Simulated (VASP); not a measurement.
# AsP (P6_3mc) in VASP: further runs

Runs on AsP. Level: PBEsol. Tasks: single point, relaxation of cell and atoms.

Program: VASP 6.6.1. These are calculated values, not measurements. Logs are shortened: lines on timing, memory, paths and dates and some standing lists are left out, and cuts for length are marked.

### 1 The cell of the first run

Symmetry: P6_3mc, No. 186, hexagonal system. Conventional cell: a = 4.364 Å, b = 4.364 Å, c = 5.260 Å, α = 90.00°, β = 90.00°, γ = 120.00°. Within 3.1 Å of As (site symmetry 3m) lie 5 P at 2.37 to 2.89 Å. P (site symmetry 3m) has 5 As at 2.37 to 2.89 Å within 3.1 Å.

### 2 Single point, PBEsol

File INCAR:

```
  PREC = Accurate
  ENCUT = 500
  EDIFF = 1E-6
  ISMEAR = -1
  SIGMA = 0.03
  LREAL = False
  LASPH = True
  NELM = 120
  ALGO = Normal
  ISIF = 2
  LWAVE = False
  LCHARG = True
  GGA = PS
  LELF = True
  LVHAR = True
  NBANDS = 18
  GGA_COMPAT = False
```

File KPOINTS:

```
regular mesh
0
Gamma
  6 6 4
```

File POSCAR:

```
AsP
1.0
    4.3637834045      0.0000000000      0.0000000000
   -2.1818917022      3.7791472849      0.0000000000
    0.0000000000      0.0000000000      5.2603050286
As P
2 2
Direct
    0.3333333333      0.6666666667     -0.0362655928
    0.6666666667      0.3333333333      0.4637344072
    0.3333333333      0.6666666667      0.4137655928
    0.6666666667      0.3333333333      0.9137655928
```

Potentials or basis: VASP PAW PBE potentials, release 64 (As, P).

Command:

```console
$ cat potpaw_PBE.64/As/POTCAR potpaw_PBE.64/P/POTCAR > POTCAR
$ mpirun -np 1 vasp_std > vasp.out
```

OUTCAR:

```text
PREC = Accurate
   ENCUT = 500
   EDIFF = 1E-6
   ISMEAR = -1
   LREAL = False
   LASPH = True
   NELM = 120
   ISIF = 2
   GGA = PS

 ion  position               nearest neighbor table
   1  0.333  0.667  0.964-   3 2.37   4 2.53   4 2.53   4 2.53   3 2.89
   2  0.667  0.333  0.464-   4 2.37   3 2.53   3 2.53   3 2.53   4 2.89
   3  0.333  0.667  0.414-   1 2.37   2 2.53   2 2.53   2 2.53   1 2.89
   4  0.667  0.333  0.914-   2 2.37   1 2.53   1 2.53   1 2.53   2 2.89

  LATTYP: Found a hexagonal cell.
 ALAT       =     4.3637834045
 C/A-ratio  =     1.2054459493

  Lattice vectors:

 A1 = (   4.3637834045,   0.0000000000,   0.0000000000)
 A2 = (  -2.1818917022,   3.7791472849,   0.0000000000)
 A3 = (   0.0000000000,   0.0000000000,   5.2603050286)

Analysis of symmetry for initial positions (statically):
=====================================================================
 Subroutine PRICEL returns:
 Original cell was already a primitive cell.

 Routine SETGRP: Setting up the symmetry group for a
 hexagonal supercell.

 Subroutine GETGRP returns: Found 12 space group operations
 (whereof  6 operations were pure point group operations)
 out of a pool of 24 trial point group operations.

The static configuration has the point symmetry C_3v.
 The point group associated with its full space group is C_6v.

Analysis of symmetry for dynamics (positions and initial velocities):
=====================================================================
 Subroutine PRICEL returns:
 Original cell was already a primitive cell.

 Routine SETGRP: Setting up the symmetry group for a
 hexagonal supercell.

 Subroutine GETGRP returns: Found 12 space group operations
 (whereof  6 operations were pure point group operations)
 out of a pool of 24 trial point group operations.

The dynamic configuration has the point symmetry C_3v.
 The point group associated with its full space group is C_6v.

 Subroutine INISYM returns: Found 12 space group operations
 (whereof  6 operations are pure point group operations),
 and found     1 'primitive' translations

----------------------------------------------------------------------------------------

                                     Primitive cell

  volume of cell :      86.7497

  direct lattice vectors                    reciprocal lattice vectors
     4.363783405  0.000000000  0.000000000     0.229158945  0.132304978  0.000000000
    -2.181891702  3.779147285  0.000000000     0.000000000  0.264609957  0.000000000
     0.000000000  0.000000000  5.260305029     0.000000000  0.000000000  0.190103044

  length of vectors
     4.363783405  4.363783404  5.260305029     0.264609957  0.264609957  0.190103044

  position of ions in fractional coordinates (direct lattice)
     0.333333333  0.666666667  0.963734407
     0.666666667  0.333333333  0.463734407
     0.333333333  0.666666667  0.413765593
     0.666666667  0.333333333  0.913765593

  ion indices of the primitive-cell ions
   primitive index   ion index
                 1           1
                 2           2
                 3           3
                 4           4

----------------------------------------------------------------------------------------

 KPOINTS: regular mesh

Automatic generation of k-mesh.
 Grid dimensions read from file:
 generate k-points for:    6    6    4

 Generating k-lattice:

  Cartesian coordinates                     Fractional coordinates (reciprocal lattice)
     0.038193157  0.022050830  0.000000000     0.166666667  0.000000000  0.000000000
     0.000000000  0.044101659  0.000000000     0.000000000  0.166666667  0.000000000
     0.000000000  0.000000000  0.047525761     0.000000000  0.000000000  0.250000000

  Length of vectors
     0.044101659  0.044101659  0.047525761

  Shift w.r.t. Gamma in fractional coordinates (k-lattice)
     0.000000000  0.000000000  0.000000000

 Subroutine IBZKPT returns following result:
 ===========================================

 Found     21 irreducible k-points:

 Following reciprocal coordinates:
            Coordinates               Weight
  0.000000  0.000000  0.000000      1.000000
  0.166667  0.000000  0.000000      6.000000
  0.333333  0.000000  0.000000      6.000000
  0.500000 -0.000000  0.000000      3.000000
  0.166667  0.166667  0.000000      6.000000
  0.333333  0.166667  0.000000     12.000000
[... 13 lines left out ...]
  0.333333  0.166667  0.500000     12.000000
  0.333333  0.333333  0.500000      2.000000
   k-points           NKPTS =     21   k-points in BZ     NKDIM =     21   number of bands    NBANDS=     18
   number of dos      NEDOS =    301   number of ions     NIONS =      4
   total plane-waves  NPLWV =  40960
   dimension x,y,z NGX =    32 NGY =   32 NGZ =   40
   dimension x,y,z NGXF=    64 NGYF=   64 NGZF=   80
   ions per type =               2   2
   NGX,Y,Z   is equivalent  to a cutoff of  12.19, 12.19, 12.64 a.u.
   NGXF,Y,Z  is equivalent  to a cutoff of  24.38, 24.38, 25.28 a.u.
 SYSTEM =  unknown system
   PREC   = accura    normal or accurate (medium, high low for compatibility)
   ISTART =      0    job   : 0-new  1-cont  2-samecut
   ICHARG =      2    charge: 1-file 2-atom 10-const
   ISPIN  =      1    spin polarized calculation?
   LNONCOLLINEAR =      F non collinear calculations
   LSORBIT =      F    spin-orbit coupling
   LASPH  =      T    aspherical Exc in radial PAW
   ENCUT  =  500.0 eV  36.75 Ry    6.06 a.u.   7.96  7.96  9.59*2*pi/ulx,y,z
   NELM   =    120;   NELMIN=  2; NELMDL= -5     # of ELM steps
   EDIFF  = 0.1E-05   stopping-criterion for ELM
   LREAL  =      F    real-space projection
   EDIFFG = 0.1E-04   stopping-criterion for IOM
   NSW    =      0    number of steps for IOM
   IBRION =     -1    ionic relax: 0-MD 1-quasi-New 2-CG
   NFREE  =      0    steps in history (QN), initial steepest desc. (CG)
   ISIF   =      2    stress and relaxation
   ISYM   =      2    0-nonsym 1-usesym 2-fastsym
   POTIM  = 0.5000    time-step for ionic-motion
   TEBEG  =    0.0;   TEEND  =   0.0 temperature during run
   PSTRESS=    0.0 pullay stress
   NELECT =      20.0000    total number of electrons
   NUPDOWN=      -1.0000    fix difference up-down
   EMIN   =  10.00;   EMAX   =-10.00  energy-range for DOS
   EFERMI =   0.00;   METHOD = LEGACY
[... 29 lines left out ...]
  free energy    TOTEN  =       -20.64279255 eV

  energy without entropy =      -20.63581703  energy(sigma->0) =      -20.63930479

 E-fermi :   5.2517     XC(G=0):  -9.6447

 val. band max:        5.1763948393   @ k =   0.3333   0.1667   0.2500
 cond. band min:       5.2558665419   @ k =   0.1667   0.0000   0.2500
 fundamental gap:      0.0794717026
 Fermi energy:         5.2517161268

 k-point     1 :       0.0000    0.0000    0.0000
  band No.  band energies     occupation
      1      -9.8024      2.00000
      2      -6.1899      2.00000
      3      -4.2969      2.00000
      4      -0.9452      2.00000
      5       0.3030      2.00000
      6       0.3030      2.00000
[... 10 lines left out ...]
     17      10.1830      0.00000
     18      10.1830      0.00000

 k-point     2 :       0.1667    0.0000    0.0000
  band No.  band energies     occupation
      1      -9.5897      2.00000
      2      -6.0053      2.00000
      3      -4.7938      2.00000
      4      -1.3883      2.00000
      5      -0.3683      2.00000
      6       0.0122      2.00000
[... 10 lines left out ...]
     17      10.0295      0.00000
     18      11.2046      0.00000

 k-point     3 :       0.3333    0.0000    0.0000
  band No.  band energies     occupation
      1      -8.9994      2.00000
      2      -6.2117      2.00000
      3      -5.1843      2.00000
      4      -2.0960      2.00000
      5      -1.2678      2.00000
      6      -0.4345      2.00000
[... 10 lines left out ...]
     17      10.5016      0.00000
     18      12.3293      0.00000

 k-point     4 :       0.5000   -0.0000    0.0000
  band No.  band energies     occupation
      1      -8.4611      2.00000
      2      -6.9670      2.00000
      3      -4.6772      2.00000
      4      -3.0598      2.00000
      5      -0.9433      2.00000
      6      -0.6173      2.00000
[... 10 lines left out ...]
     17      10.9267      0.00000
     18      11.1845      0.00000

 k-point     5 :       0.1667    0.1667    0.0000
  band No.  band energies     occupation
      1      -9.1815      2.00000
      2      -5.9691      2.00000
      3      -5.2737      2.00000
      4      -1.6551      2.00000
      5      -1.3273      2.00000
      6      -0.6019      2.00000
[... 10 lines left out ...]
     17      10.6067      0.00000
     18      12.5968      0.00000

 k-point     6 :       0.3333    0.1667    0.0000
  band No.  band energies     occupation
      1      -8.4849      2.00000
      2      -6.9077      2.00000
      3      -4.7009      2.00000
      4      -2.9801      2.00000
      5      -1.1658      2.00000
      6      -0.8253      2.00000
[... 10 lines left out ...]
     17      11.3020      0.00000
     18      11.8361      0.00000

 k-point     7 :       0.3333    0.3333    0.0000
  band No.  band energies     occupation
      1      -7.7365      2.00000
      2      -7.7365      2.00000
      3      -3.9084      2.00000
      4      -3.9084      2.00000
      5      -1.5467      2.00000
      6      -0.2144      2.00000
[... 10 lines left out ...]
     17      11.3893      0.00000
     18      12.3191      0.00000

 k-point     8 :       0.0000    0.0000    0.2500
  band No.  band energies     occupation
      1      -9.5018      2.00000
      2      -7.2690      2.00000
      3      -3.4098      2.00000
      4      -0.5298      2.00000
      5       0.1591      2.00000
      6       0.5709      2.00000
[... 10 lines left out ...]
     17      11.3278      0.00000
     18      11.3318      0.00000
[... 166 lines left out ...]
     17      12.0417      0.00000
     18      12.0417      0.00000

 k-point    17 :       0.3333    0.0000    0.5000
  band No.  band energies     occupation
      1      -7.8688      2.00000
      2      -7.8688      2.00000
      3      -4.4822      2.00000
      4      -4.4822      2.00000
      5       0.6203      2.00000
      6       0.6203      2.00000
[... 10 lines left out ...]
     17      12.9515      0.00000
     18      12.9531      0.00000

 k-point    18 :       0.5000   -0.0000    0.5000
  band No.  band energies     occupation
      1      -7.4255      2.00000
      2      -7.4255      2.00000
      3      -5.2694      2.00000
      4      -5.2694      2.00000
      5       0.4425      2.00000
      6       0.4425      2.00000
[... 10 lines left out ...]
     17      11.8191      0.00000
     18      11.8191      0.00000

 k-point    19 :       0.1667    0.1667    0.5000
  band No.  band energies     occupation
      1      -8.0338      2.00000
      2      -8.0338      2.00000
      3      -4.1061      2.00000
      4      -4.1061      2.00000
      5       0.4727      2.00000
      6       0.4727      2.00000
[... 10 lines left out ...]
     17      12.6107      0.00000
     18      12.6107      0.00000

 k-point    20 :       0.3333    0.1667    0.5000
  band No.  band energies     occupation
      1      -7.4414      2.00000
      2      -7.4414      2.00000
      3      -5.2078      2.00000
      4      -5.2078      2.00000
      5      -0.0381      2.00000
      6      -0.0381      2.00000
[... 10 lines left out ...]
     17      11.1957      0.00000
     18      11.1957      0.00000

 k-point    21 :       0.3333    0.3333    0.5000
  band No.  band energies     occupation
      1      -7.1154      2.00000
      2      -7.1154      2.00000
      3      -5.6438      2.00000
      4      -5.6438      2.00000
      5      -0.4427      2.00000
      6      -0.4427      2.00000
[... 10 lines left out ...]
     17      10.7770      0.00000
     18      10.7770      0.00000

------------------------ aborting loop because EDIFF is reached ----------------------------------------

  FORCE on cell =-STRESS in cart. coord.  units (eV):
  Direction    XX          YY          ZZ          XY          YZ          ZX
  --------------------------------------------------------------------------------------
  -------------------------------------------------------------------------------------
  Total        0.1139795      0.1139795      0.1613224      0.0000000      0.0000000      0.0000000
  in kB        2.1050838      2.1050838      2.9794575      0.0000000      0.0000000      0.0000000
  external PRESSURE =       2.3965417 kB  Pullay stress =       0.0000000 kB

 VOLUME and BASIS-vectors are now :
 -----------------------------------------------------------------------------
  energy-cutoff  :      500.00
  volume of cell :       86.75
      direct lattice vectors                 reciprocal lattice vectors
     4.363783405  0.000000000  0.000000000     0.229158945  0.132304978  0.000000000
    -2.181891702  3.779147285  0.000000000     0.000000000  0.264609957  0.000000000
     0.000000000  0.000000000  5.260305029     0.000000000  0.000000000  0.190103044

 POSITION                                       TOTAL-FORCE (eV/Angst)
 -----------------------------------------------------------------------------------
     -0.00000      2.51943      5.06954         0.000000     -0.000000     -0.021965
      2.18189      1.25972      2.43938        -0.000000      0.000000     -0.021965
     -0.00000      2.51943      2.17653        -0.000000      0.000000      0.021965
      2.18189      1.25972      4.80669         0.000000      0.000000      0.021965
 -----------------------------------------------------------------------------------
    total drift:                               -0.000000      0.000000     -0.000610

  FREE ENERGIE OF THE ION-ELECTRON SYSTEM (eV)
  ---------------------------------------------------
  free  energy   TOTEN  =       -20.6427925470 eV

  energy  without entropy=      -20.6358170303  energy(sigma->0) =      -20.63930479
```

Run time: 11 s. Hardware: 1 thread of Intel Xeon Platinum 8481C at 2.70GHz (Sapphire Rapids), shared host; peak memory 0.2 GiB.

Results:

| Item | Value |
| --- | --- |
| Free energy | -20.6428 eV |
| Pressure | 0.2 GPa |
| Largest force | 0.022 eV/Å |
| Band gap on the k mesh | zero (band 10 reaches 5.77 eV, above the bottom of band 11 at 4.65 eV) |

Forces in eV/Å, atoms in the order of the input:
```
As   0.000  0.000 -0.022
As   0.000  0.000 -0.022
P    0.000  0.000  0.022
P    0.000  0.000  0.022
```

Levels at points of the mesh, in eV from the Fermi level:
```csv
k point,band 7,band 8,band 9,band 10,band 11,band 12,band 13,band 14
"(0.00, 0.00, 0.00)",-4.29,-2.63,-2.27,-2.27,-0.60,-0.60,2.53,2.53
"(0.50, 0.00, 0.00)",-4.77,-3.35,-3.09,-0.19,2.16,2.23,4.26,4.96
"(0.00, 0.00, 0.50)",-3.92,-3.92,-2.37,-2.37,0.64,0.64,0.64,0.64
"(0.50, 0.00, 0.50)",-2.94,-2.94,-1.35,-1.35,0.83,0.83,3.57,3.57
```

Caveat: the PAW data sets were made with another functional, which shifts forces and pressure a little.

### 3 Relaxation of cell and atoms, PBEsol

This run uses another cell than the first one, of 23.07 Å³/atom, 1.064 times its volume.

File INCAR:

```
ALGO     = Normal         # electronic algorithm
EDIFF    = 1E-7           # SCF threshold, eV
EDIFFG   = -0.01          # ionic threshold
ENCUT    = 500            # plane-wave cutoff, eV
GGA      = PS             # functional
GGA_COMPAT= F            
IBRION   = 2              # ionic algorithm
ISIF     = 3              # what is computed and relaxed
ISMEAR   = -1             # smearing method
LASPH    = T              # aspherical terms in the spheres
LCHARG   = F              # write CHGCAR
LREAL    = F              # projectors in reciprocal space
LWAVE    = F              # write WAVECAR
NELM     = 120            # most SCF steps
NELMIN   = 4            
NSW      = 100            # ionic steps
PREC     = Accurate       # precision mode
SIGMA    = 0.03           # smearing width, eV
```

File KPOINTS:

```
k-points
0
Gamma
  6 6 4
```

File POSCAR:

```
AsP
1.0
    4.0329535600      0.0000000000      0.0000000000
   -2.0164767800      3.4926402400      0.0000000000
    0.0000000000      0.0000000000      6.5502852400
As P
2 2
Direct
    0.3333333300      0.6666666700      0.0001601700
    0.6666666700      0.3333333300      0.5001601700
    0.3333333300      0.6666666700      0.3773398300
    0.6666666700      0.3333333300      0.8773398300
```

Potentials or basis: VASP PAW PBE potentials, release 64 (As, P).

Command:

```console
$ cat potpaw_PBE.64/As/POTCAR potpaw_PBE.64/P/POTCAR > POTCAR
$ mpirun -np 1 vasp_std > vasp.out
```

Wall time 4.1 min (1 thread of Intel Xeon Platinum 8481C at 2.70GHz (Sapphire Rapids), shared host); peak memory 0.22 GiB.

The run converged. Its results:

* Free energy: -20.6428 eV
* Relaxed volume: 21.78 Å³/atom
* Relaxed cell: a = 4.369 Å, b = 4.369 Å, c = 5.270 Å, α = 90.00°, β = 90.00°, γ = 120.00°
* Space group after relaxing (to 0.05 Å): P6_3mc (No. 186)
* Energy gained by relaxing: 181.7 meV/atom
* Ionic steps: 32
* Pressure after relaxing: 0.0 GPa
* Largest force after relaxing: 0.008 eV/Å
* Band gap on the k mesh: zero (band 10 reaches 5.72 eV, above the bottom of band 11 at 4.62 eV)

Forces in eV/Å, atoms in the order of the input:
```
As   0.000  0.000 -0.008
As   0.000  0.000 -0.008
P    0.000  0.000  0.008
P    0.000  0.000  0.008
```

Step by step:
| step | energy change (eV) | largest force (eV/Å) | pressure (GPa) | volume (Å³) |
| --- | --- | --- | --- | --- |
| 1 | 0.0000 | 0.2311 | 3.96 | 92.27 |
| 2 | -0.0975 | 0.0159 | -0.96 | 100.07 |
| 3 | -0.0987 | 0.0056 | -0.51 | 99.24 |
| 4 | -0.1243 | 0.1818 | -0.31 | 99.08 |
| 5 | -0.1815 | 0.4208 | -0.68 | 98.63 |
| 6 | -0.1086 | 2.0251 | 1.69 | 97.22 |
| 7 | -0.2113 | 0.7285 | -0.41 | 98.32 |
| 8 | -0.2157 | 1.0158 | -0.05 | 98.07 |
| 9 | -0.2163 | 0.9257 | -0.17 | 98.14 |
| 10 | -0.2236 | 0.9851 | -0.11 | 98.09 |
| 11 | -0.2406 | 1.1773 | 0.09 | 97.91 |
| 12 | -0.2448 | 1.5954 | 0.65 | 97.47 |
| 13 | -0.2616 | 1.6006 | 0.57 | 97.45 |
| 14 | -0.3039 | 1.6055 | 0.32 | 97.34 |
| 15 | -0.3450 | 1.6261 | -0.08 | 97.02 |
| 16 | -0.4204 | 1.3099 | -0.81 | 96.99 |
| 17 | -0.5604 | 0.5515 | -2.45 | 96.88 |
| 18 | -0.5770 | 0.3644 | -4.49 | 96.67 |
| 19 | -0.6048 | 0.0672 | -3.77 | 96.76 |
| 20 | -0.6444 | 0.0620 | -2.98 | 94.81 |
| 21 | -0.6995 | 0.0107 | -0.87 | 90.22 |
| 22 | -0.7063 | 0.0317 | 0.27 | 88.00 |
| 23 | -0.7165 | 0.0827 | 0.31 | 87.72 |
| 24 | -0.7221 | 0.1619 | 0.46 | 87.27 |
| 25 | -0.7223 | 0.1471 | 0.42 | 87.35 |
| 26 | -0.7247 | 0.0918 | 0.05 | 87.67 |
| 27 | -0.7254 | 0.0417 | -0.29 | 87.97 |
| 28 | -0.7262 | 0.0215 | -0.22 | 87.75 |
| 29 | -0.7265 | 0.0022 | -0.14 | 87.48 |
| 30 | -0.7269 | 0.0116 | 0.03 | 87.15 |
| 31 | -0.7269 | 0.0141 | 0.06 | 87.09 |
| 32 | -0.7269 | 0.0081 | 0.01 | 87.13 |

Final structure:
```cif
data_structure
_symmetry_space_group_name_H-M 'P 1'
_symmetry_Int_Tables_number 1
_cell_length_a 4.3694
_cell_length_b 4.3694
_cell_length_c 5.2698
_cell_angle_alpha 90.000
_cell_angle_beta 90.000
_cell_angle_gamma 120.000
_cell_volume 87.13
loop_
_atom_site_label
_atom_site_type_symbol
_atom_site_fract_x
_atom_site_fract_y
_atom_site_fract_z
_atom_site_occupancy
As1 As 0.33333 0.66667 0.96394 1
As2 As 0.66667 0.33333 0.46394 1
P1 P 0.33333 0.66667 0.41356 1
P2 P 0.66667 0.33333 0.91356 1
```

Levels at points of the mesh, in eV from the Fermi level:
```csv
k point,band 7,band 8,band 9,band 10,band 11,band 12,band 13,band 14
"(0.00, 0.00, 0.00)",-4.32,-2.62,-2.26,-2.26,-0.59,-0.59,2.52,2.52
"(0.50, 0.00, 0.00)",-4.75,-3.33,-3.08,-0.20,2.15,2.22,4.26,4.97
"(0.00, 0.00, 0.50)",-3.91,-3.91,-2.37,-2.37,0.65,0.65,0.65,0.65
"(0.50, 0.00, 0.50)",-2.93,-2.93,-1.36,-1.36,0.82,0.82,3.55,3.55
```

Caveat: the PAW data sets were made with another functional, which shifts forces and pressure a little.
